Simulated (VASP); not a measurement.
An input for the unnamed code (written as the equivalent of a VASP run, and not itself run):

Unnamed-code input:
```yaml
crystal:
  lattice:
    - [0.0000000, 2.3162816, 2.3162816]
    - [2.3162816, 0.0000000, 2.3162816]
    - [2.3162816, 2.3162816, 0.0000000]
  atoms:
    - { symbol: Zr, position: [0.0000000, 0.0000000, 0.0000000] }
    - { symbol: N, position: [0.5000000, 0.5000000, 0.5000000] }
kpoints:
  mp_grid: { grid: [14, 14, 14] }
hamiltonian:
  xc: r2scan
  pseudopotentials: { kind: paw }
scf:
  occupations: { method: methfessel_paxton, width: 0.1 }
  max_iter: 100
output: { forces: true, stress: true, eigenvalues: true }
```

Question: Translate this input to VASP (INCAR, KPOINTS, POSCAR, choice of POTCAR).

Answer: Several could match; the one computed here: 
**INCAR**
```
ALGO  =  Normal
EDIFF  =  1E-7
ENCUT  =  520
ISIF  =  2
ISMEAR  =  1
LASPH  =  .TRUE.
LCHARG  =  .FALSE.
LMAXMIX  =  4
LMIXTAU  =  .TRUE.
LREAL  =  .FALSE.
LWAVE  =  .FALSE.
METAGGA  =  R2SCAN
NELM  =  100
PREC  =  Accurate
SIGMA  =  0.1
SYSTEM  =  ZrN
```

File POSCAR:
```
ZrN
3.2757170
  0.0000000000   0.7071067361   0.7071067361
  0.7071067361   0.0000000000   0.7071067361
  0.7071067361   0.7071067361   0.0000000000
Zr N
1 1
Direct
  0.0000000000   0.0000000000   0.0000000000
  0.5000000000   0.5000000000   0.5000000000
```

### KPOINTS
```
Automatic mesh
0
Gamma
14 14 14
0 0 0
```

POTCAR, in this order: Zr_sv N (PBE.64 set). Program: vasp_std.

Limits of the translation: each code has its own PAW files, so the cut-off isn't converted (ENCUT is set for VASP's; basis.ecutwfc is left out, and the unnamed code then takes the one that its files recommend); the unnamed code stops its SCF on the density residual and VASP on the energy change (EDIFF).

The compound is ZrN in the rock salt structure. This cell is one point of a volume scan, at 1.03 of the reference volume.
